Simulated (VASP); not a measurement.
Level of theory: PBE GGA, VASP's PBE PAW potentials (set 64) (plane waves; VASP).

The input files of a VASP run:

INCAR:
```
! general
SYSTEM =ZnCu2GeS4
PREC   =Accurate
ENCUT  =300   ! plane-wave cut-off (eV)
LREAL  =.FALSE.   ! projection in real space or not
LASPH  =.TRUE.   ! aspherical one-centre terms

! electronic loop
EDIFF  =1E-6   ! SCF stop (eV)
NELM   =100   ! most electronic steps
ALGO   =Normal
LMAXMIX=4   ! l cut-off of mixed one-centre charges

! smearing
ISMEAR =0   ! Gaussian
SIGMA  =0.1   ! width (eV)

! functional
GGA    =PE   ! PBE

! ions
ISIF   =2   ! forces and stress, cell fixed

! output
LWAVE  =.FALSE.
LCHARG =.FALSE.
```

**KPOINTS**
```
K-points
0
gamma
 4 4 4
```

### POSCAR
```
ZnCu2GeS4
1
   -2.6863960000     2.6863960000     5.3812090000
    2.6863960000    -2.6863960000     5.3812090000
    2.6863960000     2.6863960000    -5.3812090000
Cu Zn Ge S
2 1 1 4
Direct
  0.0000000000   0.0000000000   0.0000000000
  0.7500000000   0.2500000000   0.5000000000
  0.2500000000   0.7500000000   0.5000000000
  0.5000000000   0.5000000000   0.0000000000
  0.6290000000   0.6280000000   0.5130000000
  0.1150000000   0.1160000000   0.4870000000
  0.3720000000   0.8850000000   0.0010000000
  0.8840000000   0.3710000000   0.9990000000
```

POTCAR, in this order: Cu Zn Ge_d S (PBE.64 set). Program: vasp_std.

Output

### OUTCAR
```
 ion  position               nearest neighbor table
   1  0.000  0.000  0.000-   5 2.31   6 2.31   7 2.31   8 2.31
   2  0.750  0.250  0.500-   5 2.31   6 2.31   7 2.31   8 2.31
   3  0.250  0.750  0.500-   8 2.31   5 2.31   6 2.31   7 2.31
   4  0.500  0.500  0.000-   5 2.39   7 2.39   8 2.39   6 2.39
   5  0.629  0.628  0.513-   2 2.31   1 2.31   3 2.31   4 2.39
   6  0.115  0.116  0.487-   2 2.31   1 2.31   3 2.31   4 2.39
   7  0.372  0.885  0.001-   2 2.31   1 2.31   3 2.31   4 2.39
   8  0.884  0.371  0.999-   2 2.31   1 2.31   3 2.31   4 2.39
  LATTYP: Found a body centered tetragonal cell.
 ALAT       =     5.3727920000
 C/A-ratio  =     2.0031331941
 Subroutine PRICEL returns:
 Original cell was already a primitive cell.
 Subroutine GETGRP returns: Found  4 space group operations
The static configuration has the point symmetry S_4 .
The dynamic configuration has the point symmetry S_4 .
 Subroutine INISYM returns: Found  4 space group operations
 Subroutine IBZKPT returns following result:
 Found     14 irreducible k-points:

 Following reciprocal coordinates:
            Coordinates               Weight
  0.000000  0.000000  0.000000      1.000000
  0.250000 -0.000000  0.000000      8.000000
  0.500000 -0.000000  0.000000      4.000000
  0.250000  0.250000  0.000000      8.000000
  0.500000  0.250000  0.000000      8.000000
  0.500000 -0.250000 -0.250000      8.000000
 -0.250000  0.250000  0.000000      4.000000
  0.500000  0.500000  0.000000      2.000000
  0.250000  0.250000  0.250000      2.000000
 -0.250000  0.250000  0.250000      4.000000
  0.500000  0.500000  0.250000      4.000000
 -0.250000  0.500000  0.250000      8.000000
 -0.250000 -0.250000  0.250000      2.000000
  0.500000  0.500000  0.500000      1.000000
   k-points           NKPTS =     14   k-points in BZ     NKDIM =     14   number of bands    NBANDS=     43
   number of dos      NEDOS =    301   number of ions     NIONS =      8
   total plane-waves  NPLWV =  64000
...
```

### OSZICAR
```
       N       E                     dE             d eps       ncg     rms          rms(c)
DAV:   1     0.587937959541E+03    0.58794E+03   -0.23602E+04  1363   0.188E+03
DAV:   2     0.679328584529E+02   -0.52001E+03   -0.50406E+03  1204   0.525E+02
DAV:   3    -0.287494394990E+02   -0.96682E+02   -0.95025E+02  1530   0.180E+02
DAV:   4    -0.353311647531E+02   -0.65817E+01   -0.65015E+01  1520   0.519E+01
DAV:   5    -0.356531145189E+02   -0.32195E+00   -0.32149E+00  1744   0.116E+01    0.193E+01
DAV:   6    -0.366421741076E+02   -0.98906E+00   -0.56823E+01  1797   0.115E+02    0.143E+01
DAV:   7    -0.328519063553E+02    0.37903E+01   -0.14174E+01  1552   0.976E+01    0.844E+00
DAV:   8    -0.332837490349E+02   -0.43184E+00   -0.84744E+00  1896   0.382E+01    0.553E+00
DAV:   9    -0.330733892938E+02    0.21036E+00   -0.33171E+00  1704   0.297E+01    0.168E+00
DAV:  10    -0.330254368374E+02    0.47952E-01   -0.28923E-01  1720   0.107E+01    0.382E-01
DAV:  11    -0.330291528693E+02   -0.37160E-02   -0.44065E-02  1936   0.248E+00    0.338E-01
DAV:  12    -0.330293354721E+02   -0.18260E-03   -0.56164E-03  1880   0.173E+00    0.140E-01
DAV:  13    -0.330297467957E+02   -0.41132E-03   -0.21899E-03  1824   0.635E-01    0.165E-01
DAV:  14    -0.330293394402E+02    0.40736E-03   -0.12338E-03  1776   0.637E-01    0.767E-02
DAV:  15    -0.330293637536E+02   -0.24313E-04   -0.28725E-04  1704   0.861E-02    0.309E-02
DAV:  16    -0.330293542208E+02    0.95328E-05   -0.44015E-05  1568   0.115E-01    0.106E-02
DAV:  17    -0.330293558029E+02   -0.15821E-05   -0.15743E-05  1608   0.465E-02    0.440E-03
DAV:  18    -0.330293558476E+02   -0.44640E-07   -0.11813E-06   752   0.120E-02
   1 F= -.33029356E+02 E0= -.33028303E+02  d E =-.210567E-02
```

OUTCAR:
```
------------------------ aborting loop because EDIFF is reached ----------------------------------------
  FORCE on cell =-STRESS in cart. coord.  units (eV):
  Direction    XX          YY          ZZ          XY          YZ          ZX
  --------------------------------------------------------------------------------------
  Total       -1.6425621     -1.6425621     -2.0064188      0.0000000      0.0000000      0.0000000
  in kB      -16.9415235    -16.9415235    -20.6943727      0.0000000      0.0000000      0.0000000
  external PRESSURE =     -18.1924732 kB  Pullay stress =       0.0000000 kB
  volume of cell :      155.34
      direct lattice vectors                 reciprocal lattice vectors
    -2.686396000  2.686396000  5.381209000     0.000000000  0.186122969  0.092915923
     2.686396000 -2.686396000  5.381209000     0.186122969  0.000000000  0.092915923
     2.686396000  2.686396000 -5.381209000     0.186122969  0.186122969  0.000000000
  FREE ENERGIE OF THE ION-ELECTRON SYSTEM (eV)
  ---------------------------------------------------
  free  energy   TOTEN  =       -33.0293558476 eV

  energy  without entropy=      -33.0272501752  energy(sigma->0) =      -33.02830301
```
(Selected blocks of OUTCAR.)

OUTCAR:
```
 val. band max:        4.3290505304   @ k =   0.0000   0.0000   0.0000

 cond. band min:       4.4176129136   @ k =   0.0000   0.0000   0.0000


 Fermi energy:         4.3795497786

 k-point     1 :       0.0000    0.0000    0.0000
  band No.  band energies     occupation
      1     -21.2352      2.00000
      2     -21.2317      2.00000
      3     -21.2317      2.00000
      4     -21.2121      2.00000
      5     -21.2069      2.00000
      6     -10.2554      2.00000
      7      -8.6971      2.00000
      8      -8.6809      2.00000
      9      -8.6809      2.00000
     10      -4.4482      2.00000
     11      -2.8085      2.00000
     12      -2.7331      2.00000
     13      -2.7279      2.00000
     14      -2.7279      2.00000
     15      -2.6503      2.00000
     16      -1.3911      2.00000
     17      -0.6716      2.00000
     18      -0.6281      2.00000
     19      -0.2035      2.00000
     20      -0.2035      2.00000
     21      -0.1510      2.00000
     22       0.5859      2.00000
     23       0.5859      2.00000
     24       1.0380      2.00000
     25       1.0588      2.00000
     26       1.0588      2.00000
     27       2.0120      2.00000
     28       2.1706      2.00000
     29       2.3838      2.00000
     30       2.6026      2.00000
     31       2.6700      2.00000
     32       2.6700      2.00000
     33       2.8176      2.00000
     34       4.2619      1.90387
     35       4.2619      1.90387
     36       4.3291      1.52488
     37       4.4176      0.59037
     38       6.2889      0.00000
     39       7.1572      0.00000
     40       7.7857      0.00000
     41       7.7857      0.00000
     42       8.9406      0.00000
     43       9.2068      0.00000

 k-point     2 :       0.2500   -0.0000    0.0000
  band No.  band energies     occupation
      1     -21.2351      2.00000
      2     -21.2315      2.00000
      3     -21.2314      2.00000
      4     -21.2120      2.00000
      5     -21.2066      2.00000
...
```

At this cut-off the stress carries a Pulay error, which pulls relaxed volumes low.

The structure was generated: ZnCu2GeS4 was put into an ordered model structure, which need not be its known phase. The cell was not relaxed at this level.
